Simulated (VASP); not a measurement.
# TiRh (F-43m) in VASP: further runs

TiRh is run at these levels: r2SCAN; tasks: single point.

All numbers are computed with VASP 6.6.1; they aren't measurements. Logs are shortened: lines on timing, memory, paths and dates and some standing lists are left out, and cuts for length are marked.

## (1) The cell of the first run

The structure is cubic, space group F-43m (No. 216). The conventional cell has a = 5.286 Å, b = 5.286 Å, c = 5.286 Å, α = 90.00°, β = 90.00°, γ = 90.00°. Ti (site symmetry -43m) has 4 Rh at 2.29 Å within 3.0 Å. Within 3.0 Å of Rh (site symmetry -43m) lie 4 Ti at 2.29 Å.

## (2) Single point, r2SCAN

POSCAR

```
TiRh
1.0
    0.0000000000      2.6429341478      2.6429341478
    2.6429341478      0.0000000000      2.6429341478
    2.6429341478      2.6429341478      0.0000000000
Ti Rh
1 1
Direct
    0.0000000000      0.0000000000      0.0000000000
    0.2500000000      0.2500000000      0.2500000000
```

INCAR.step1

```
  PREC = Accurate
  ENCUT = 550
  ISMEAR = 1
  SIGMA = 0.1
  LREAL = False
  LASPH = True
  NELM = 120
  NBANDS = 20
  GGA = PE
  ALGO = Normal
  EDIFF = 1E-5
  LWAVE = True
  LCHARG = False
  GGA_COMPAT = False
```

INCAR.step2

```
  PREC = Accurate
  ENCUT = 550
  EDIFF = 1E-6
  ISMEAR = 1
  SIGMA = 0.1
  LREAL = False
  LASPH = True
  NELM = 120
  ALGO = Normal
  ISIF = 2
  LWAVE = False
  LCHARG = False
  METAGGA = R2SCAN
  LMIXTAU = True
  NBANDS = 20
  ISTART = 1
  GGA_COMPAT = False
```

KPOINTS

```
Automatic mesh
0
Gamma
  7 7 7
```

Potentials or basis: VASP PAW PBE potentials, release 64 (Ti_sv, Rh_pv).

Launch:

```sh
cat potpaw_PBE.64/Ti_sv/POTCAR potpaw_PBE.64/Rh_pv/POTCAR > POTCAR
cp INCAR.step1 INCAR
mpirun -np 1 vasp_std > vasp.out
cp INCAR.step2 INCAR
mpirun -np 1 vasp_std > vasp.out
```

OUTCAR:

```text
PREC = Accurate
   ENCUT = 550
   EDIFF = 1E-6
   ISMEAR = 1
   LREAL = False
   LASPH = True
   NELM = 120
   ISIF = 2
   METAGGA = R2SCAN
   ISTART = 1

 ion  position               nearest neighbor table
   1  0.000  0.000  0.000-   2 2.29   2 2.29   2 2.29   2 2.29
   2  0.250  0.250  0.250-   1 2.29   1 2.29   1 2.29   1 2.29

  LATTYP: Found a face centered cubic cell.
 ALAT       =     5.2858682956

  Lattice vectors:

 A1 = (   0.0000000000,   2.6429341478,   2.6429341478)
 A2 = (   2.6429341478,   0.0000000000,   2.6429341478)
 A3 = (   2.6429341478,   2.6429341478,   0.0000000000)

Analysis of symmetry for initial positions (statically):
=====================================================================
 Subroutine PRICEL returns:
 Original cell was already a primitive cell.

 Routine SETGRP: Setting up the symmetry group for a
 face centered cubic supercell.

 Subroutine GETGRP returns: Found 24 space group operations
 (whereof 24 operations were pure point group operations)
 out of a pool of 48 trial point group operations.

The static configuration has the point symmetry T_d .

Analysis of symmetry for dynamics (positions and initial velocities):
=====================================================================
 Subroutine PRICEL returns:
 Original cell was already a primitive cell.

 Routine SETGRP: Setting up the symmetry group for a
 face centered cubic supercell.

 Subroutine GETGRP returns: Found 24 space group operations
 (whereof 24 operations were pure point group operations)
 out of a pool of 48 trial point group operations.

The dynamic configuration has the point symmetry T_d .

 Subroutine INISYM returns: Found 24 space group operations
 (whereof 24 operations are pure point group operations),
 and found     1 'primitive' translations

----------------------------------------------------------------------------------------

                                     Primitive cell

  volume of cell :      36.9223

  direct lattice vectors                    reciprocal lattice vectors
     0.000000000  2.642934148  2.642934148    -0.189183677  0.189183677  0.189183677
     2.642934148  0.000000000  2.642934148     0.189183677 -0.189183677  0.189183677
     2.642934148  2.642934148  0.000000000     0.189183677  0.189183677 -0.189183677

  length of vectors
     3.737673316  3.737673316  3.737673316     0.327675740  0.327675740  0.327675740

  position of ions in fractional coordinates (direct lattice)
     0.000000000  0.000000000  0.000000000
     0.250000000  0.250000000  0.250000000

  ion indices of the primitive-cell ions
   primitive index   ion index
                 1           1
                 2           2

----------------------------------------------------------------------------------------

 KPOINTS: Automatic mesh

Automatic generation of k-mesh.
 Grid dimensions read from file:
 generate k-points for:    7    7    7

 Generating k-lattice:

  Cartesian coordinates                     Fractional coordinates (reciprocal lattice)
    -0.027026240  0.027026240  0.027026240     0.142857143  0.000000000  0.000000000
     0.027026240 -0.027026240  0.027026240     0.000000000  0.142857143  0.000000000
     0.027026240  0.027026240 -0.027026240     0.000000000  0.000000000  0.142857143

  Length of vectors
     0.046810820  0.046810820  0.046810820

  Shift w.r.t. Gamma in fractional coordinates (k-lattice)
     0.000000000  0.000000000  0.000000000

 Subroutine IBZKPT returns following result:
 ===========================================

 Found     20 irreducible k-points:

 Following reciprocal coordinates:
            Coordinates               Weight
  0.000000  0.000000  0.000000      1.000000
  0.142857  0.000000  0.000000      8.000000
  0.285714  0.000000  0.000000      8.000000
  0.428571  0.000000  0.000000      8.000000
  0.142857  0.142857  0.000000      6.000000
  0.285714  0.142857  0.000000     24.000000
[... 12 lines left out ...]
 -0.428571  0.428571  0.142857     24.000000
 -0.285714  0.428571  0.142857     24.000000
   k-points           NKPTS =     20   k-points in BZ     NKDIM =     20   number of bands    NBANDS=     20
   number of dos      NEDOS =    301   number of ions     NIONS =      2
   total plane-waves  NPLWV =  27000
   dimension x,y,z NGX =    30 NGY =   30 NGZ =   30
   dimension x,y,z NGXF=    60 NGYF=   60 NGZF=   60
   ions per type =               1   1
   NGX,Y,Z   is equivalent  to a cutoff of  13.34, 13.34, 13.34 a.u.
   NGXF,Y,Z  is equivalent  to a cutoff of  26.69, 26.69, 26.69 a.u.
 SYSTEM =  unknown system
   PREC   = accura    normal or accurate (medium, high low for compatibility)
   ISTART =      1    job   : 0-new  1-cont  2-samecut
   ICHARG =      0    charge: 1-file 2-atom 10-const
   ISPIN  =      1    spin polarized calculation?
   LNONCOLLINEAR =      F non collinear calculations
   LSORBIT =      F    spin-orbit coupling
   LASPH  =      T    aspherical Exc in radial PAW
   ENCUT  =  550.0 eV  40.42 Ry    6.36 a.u.   7.15  7.15  7.15*2*pi/ulx,y,z
   NELM   =    120;   NELMIN=  2; NELMDL=  0     # of ELM steps
   EDIFF  = 0.1E-05   stopping-criterion for ELM
   LREAL  =      F    real-space projection
   EDIFFG = 0.1E-04   stopping-criterion for IOM
   NSW    =      0    number of steps for IOM
   IBRION =     -1    ionic relax: 0-MD 1-quasi-New 2-CG
   NFREE  =      0    steps in history (QN), initial steepest desc. (CG)
   ISIF   =      2    stress and relaxation
   ISYM   =      2    0-nonsym 1-usesym 2-fastsym
   POTIM  = 0.5000    time-step for ionic-motion
   TEBEG  =    0.0;   TEEND  =   0.0 temperature during run
   PSTRESS=    0.0 pullay stress
   NELECT =      27.0000    total number of electrons
   NUPDOWN=      -1.0000    fix difference up-down
   EMIN   =  10.00;   EMAX   =-10.00  energy-range for DOS
   EFERMI =   0.00;   METHOD = LEGACY
   ISMEAR =     1;   SIGMA  =   0.10  broadening in eV -4-tet -1-fermi 0-gaus
   EFERMI_NEDOS =   21; number of points for ismear=-14 and -15
   IALGO  =     38    algorithm
   IMIX   =      4    mixing-type and parameters
     AMIX     =   0.40;   BMIX     =  1.00
     AMIX_MAG =   1.60;   BMIX_MAG =  1.00
  volume/ion in A,a.u.               =      18.46       124.58
  Fermi-wavevector in a.u.,A,eV,Ry     =   1.474913  2.787181 29.597684  2.175368
  Thomas-Fermi vector in A             =   2.589626
   LORBIT       =      0    0 simple, 1 ext, 2 COOP (PROOUT), +10 PAW based schemes
   METAGGA = R2SCAN    functional components
   LHFCALC =     F    Hartree Fock is set to
   AEXX    =    0.0000 exact exchange contribution
   IVDW    =     0    specifies the selected vdW correction
   LEPSILON=     F    determine dielectric tensor
   LRPA    =     F    only Hartree local field effects (RPA)
 non-spin polarized calculation
 Methfessel and Paxton  Order N= 1 SIGMA  =   0.10
  energy-cutoff  :      550.00
  volume of cell :       36.92
 maximum number of plane-waves:      1096
 NGX is ok and might be reduce to    30
   NGX = 15   NGY = 15   NGZ = 15

 number of electron      26.9999998 magnetization

 Free energy of the ion-electron system (eV)
  ---------------------------------------------------
  ext. energy  EPLUGINS =         0.00000000
  ---------------------------------------------------
  free energy    TOTEN  =       -36.06184001 eV

  energy without entropy =      -36.06177005  energy(sigma->0) =      -36.06181669

 E-fermi :   7.6644     XC(G=0): -12.1051

 val. band max:        7.6415126315   @ k =   0.2857   0.2857   0.0000
 cond. band min:       7.6717629933   @ k =   0.4286   0.2857   0.1429
 fundamental gap:      0.0302503618
 Fermi energy:         7.6643588304

 k-point     1 :       0.0000    0.0000    0.0000
  band No.  band energies     occupation
      1     -51.6262      2.00000
      2     -40.2390      2.00000
      3     -40.2390      2.00000
      4     -40.2390      2.00000
      5     -26.8884      2.00000
      6     -26.8884      2.00000
[... 12 lines left out ...]
     19      21.1442      0.00000
     20      21.2662      0.00000

 k-point     2 :       0.1429    0.0000    0.0000
  band No.  band energies     occupation
      1     -51.6291      2.00000
      2     -40.2407      2.00000
      3     -40.2407      2.00000
      4     -40.2356      2.00000
      5     -26.8926      2.00000
      6     -26.8850      2.00000
[... 12 lines left out ...]
     19      18.4350      0.00000
     20      20.4893      0.00000

 k-point     3 :       0.2857    0.0000    0.0000
  band No.  band energies     occupation
      1     -51.6354      2.00000
      2     -40.2446      2.00000
      3     -40.2446      2.00000
      4     -40.2281      2.00000
      5     -26.9014      2.00000
      6     -26.8775      2.00000
[... 12 lines left out ...]
     19      15.1013      0.00000
     20      19.2080      0.00000

 k-point     4 :       0.4286    0.0000    0.0000
  band No.  band energies     occupation
      1     -51.6405      2.00000
      2     -40.2476      2.00000
      3     -40.2476      2.00000
      4     -40.2221      2.00000
      5     -26.9080      2.00000
      6     -26.8714      2.00000
[... 12 lines left out ...]
     19      12.4133      0.00000
     20      18.7633      0.00000

 k-point     5 :       0.1429    0.1429    0.0000
  band No.  band energies     occupation
      1     -51.6300      2.00000
      2     -40.2429      2.00000
      3     -40.2429      2.00000
      4     -40.2312      2.00000
      5     -26.8990      2.00000
      6     -26.8814      2.00000
[... 12 lines left out ...]
     19      19.1599      0.00000
     20      19.2487      0.00000
[... 261 lines left out ...]
      6     -26.8697      2.00000
[... 12 lines left out ...]
     19      15.0266      0.00000
     20      15.2219      0.00000

 k-point    18 :      -0.4286    0.2857    0.1429
  band No.  band energies     occupation
      1     -51.6437      2.00000
      2     -40.2629      2.00000
      3     -40.2531      2.00000
      4     -40.2013      2.00000
      5     -26.9183      2.00000
      6     -26.8686      2.00000
[... 12 lines left out ...]
     19      12.3577      0.00000
     20      14.8793      0.00000

 k-point    19 :      -0.4286    0.4286    0.1429
  band No.  band energies     occupation
      1     -51.6454      2.00000
      2     -40.2627      2.00000
      3     -40.2584      2.00000
      4     -40.1962      2.00000
      5     -26.9308      2.00000
      6     -26.8616      2.00000
[... 12 lines left out ...]
     19      13.0105      0.00000
     20      13.1587      0.00000

 k-point    20 :      -0.2857    0.4286    0.1429
  band No.  band energies     occupation
      1     -51.6458      2.00000
      2     -40.2660      2.00000
      3     -40.2577      2.00000
      4     -40.1937      2.00000
      5     -26.9245      2.00000
      6     -26.8671      2.00000
[... 12 lines left out ...]
     19      12.0184      0.00000
     20      12.6643      0.00000

------------------------ aborting loop because EDIFF is reached ----------------------------------------

  FORCE on cell =-STRESS in cart. coord.  units (eV):
  Direction    XX          YY          ZZ          XY          YZ          ZX
  --------------------------------------------------------------------------------------
  -------------------------------------------------------------------------------------
  Total        4.8675847      4.8675847      4.8675847     -0.0000000     -0.0000000      0.0000000
  in kB      211.2200190    211.2200190    211.2200190     -0.0000000     -0.0000000      0.0000000
  external PRESSURE =     211.2200190 kB  Pullay stress =       0.0000000 kB

 VOLUME and BASIS-vectors are now :
 -----------------------------------------------------------------------------
  energy-cutoff  :      550.00
  volume of cell :       36.92
      direct lattice vectors                 reciprocal lattice vectors
     0.000000000  2.642934148  2.642934148    -0.189183677  0.189183677  0.189183677
     2.642934148  0.000000000  2.642934148     0.189183677 -0.189183677  0.189183677
     2.642934148  2.642934148  0.000000000     0.189183677  0.189183677 -0.189183677

 POSITION                                       TOTAL-FORCE (eV/Angst)
 -----------------------------------------------------------------------------------
      0.00000      0.00000      0.00000         0.000000     -0.000000     -0.000000
      1.32147      1.32147      1.32147        -0.000000      0.000000      0.000000
 -----------------------------------------------------------------------------------
    total drift:                               -0.000000     -0.000000     -0.000000

  FREE ENERGIE OF THE ION-ELECTRON SYSTEM (eV)
  ---------------------------------------------------
  free  energy   TOTEN  =       -36.0618400077 eV

  energy  without entropy=      -36.0617700534  energy(sigma->0) =      -36.06181669
```

Run time: 41 s. Hardware: 1 thread of Intel Xeon 6975P-C (Granite Rapids), shared host; peak memory 0.18 GiB.

What came out:

| Quantity | Value |
| --- | --- |
| Free energy | -36.0618 eV |
| Pressure | 21.1 GPa |
| Band gap on the k mesh | zero (an odd number of electrons rules out a gap without spin polarisation) |

Caveat: the cell stands under pressure; the PAW data sets were made with another functional, which shifts forces and pressure a little.

## (3) Single point, r2SCAN

This run uses another cell than the first one, of 19.65 Å³/atom.

POSCAR

```
TiRh
1.0
    0.0000000000      2.6986191163      2.6986191163
    2.6986191163      0.0000000000      2.6986191163
    2.6986191163      2.6986191163      0.0000000000
Ti Rh
1 1
Direct
    0.0000000000      0.0000000000      0.0000000000
    0.2500000000      0.2500000000      0.2500000000
```

INCAR.step1

```
ALGO = Normal
EDIFF = 1E-5
ENCUT = 550
GGA = PE
GGA_COMPAT = False
ISMEAR = 1
LASPH = True
LCHARG = False
LREAL = False
LWAVE = True
NBANDS = 20
NELM = 120
PREC = Accurate
SIGMA = 0.1
```

INCAR.step2

```
ALGO = Normal
EDIFF = 1E-6
ENCUT = 550
GGA_COMPAT = False
ISIF = 2
ISMEAR = 1
ISTART = 1
LASPH = True
LCHARG = False
LMIXTAU = True
LREAL = False
LWAVE = False
METAGGA = R2SCAN
NBANDS = 20
NELM = 120
PREC = Accurate
SIGMA = 0.1
```

KPOINTS

```
k-points
0
Gamma
  7 7 7
```

Potentials or basis: VASP PAW PBE potentials, release 64 (Ti_sv, Rh_pv).

Launch:

```sh
cat potpaw_PBE.64/Ti_sv/POTCAR potpaw_PBE.64/Rh_pv/POTCAR > POTCAR
cp INCAR.step1 INCAR
mpirun -np 1 vasp_std > vasp.out
cp INCAR.step2 INCAR
mpirun -np 1 vasp_std > vasp.out
```

It took 42 s on 1 thread of Intel Xeon 6975P-C (Granite Rapids), shared host; peak memory 0.17 GiB.

Results (log left out):

* Free energy: -36.2968 eV
* Pressure: 10.8 GPa
* Band gap on the k mesh: zero (an odd number of electrons rules out a gap without spin polarisation)

Levels at points of the mesh, in eV from the Fermi level:
```
           k point  band 9  band 10  band 11  band 12  band 13  band 14  band 15  band 16  band 17  band 18
(0.00, 0.00, 0.00)   -3.28    -3.28    -2.94    -2.94    -2.94     0.95     0.95     0.95     3.22     3.22
```

Caveat: the cell stands under pressure; the PAW data sets were made with another functional, which shifts forces and pressure a little.

(Continued in part 2 of 2.)

The gap in the log of VASP goes by the Fermi energy; the results here count the filled bands.